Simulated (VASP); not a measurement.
MnAl (relaxed from the zinc blende structure, space group F-43m): computed properties

Method: PBEsol GGA, VASP's PBE PAW potentials (set 64) (plane waves; VASP).

```
Property                                                               Value
----------------------------------  ----------------------------------------
space group                                                      F-43m (216)
cell                                a = b = c = 5.6572 Å, α = β = γ = 90.00°
volume per atom                                               22.63 Å^3/atom
band gap (over mesh and band path)  none (metal, semimetal or under 0.01 eV)
cell moment                                                          3.23 μB
density                                                           3.01 g/cm³
```

```cif
data_AlMn
_chemical_formula_sum 'Mn1 Al1'
_space_group_name_H-M_alt 'P 1'
_space_group_IT_number 1
_cell_length_a 4.00026
_cell_length_b 4.00026
_cell_length_c 4.00026
_cell_angle_alpha 60.000
_cell_angle_beta 60.000
_cell_angle_gamma 60.000
loop_
_space_group_symop_operation_xyz
  'x, y, z'
loop_
_atom_site_label
_atom_site_type_symbol
_atom_site_fract_x
_atom_site_fract_y
_atom_site_fract_z
_atom_site_occupancy
Mn1 Mn 0.00000 0.00000 0.00000 1
Al1 Al 0.25000 0.25000 0.25000 1
```
Starting moments (μB, in the order of the record's atoms Mn Al): 3.3 -0.1.

The structure was generated: MnAl was put into the zinc blende type (F-43m), which need not be its known phase. It was relaxed first, which changed the volume by -16 %. Symmetry was kept, so distortions that lower it aren't found.
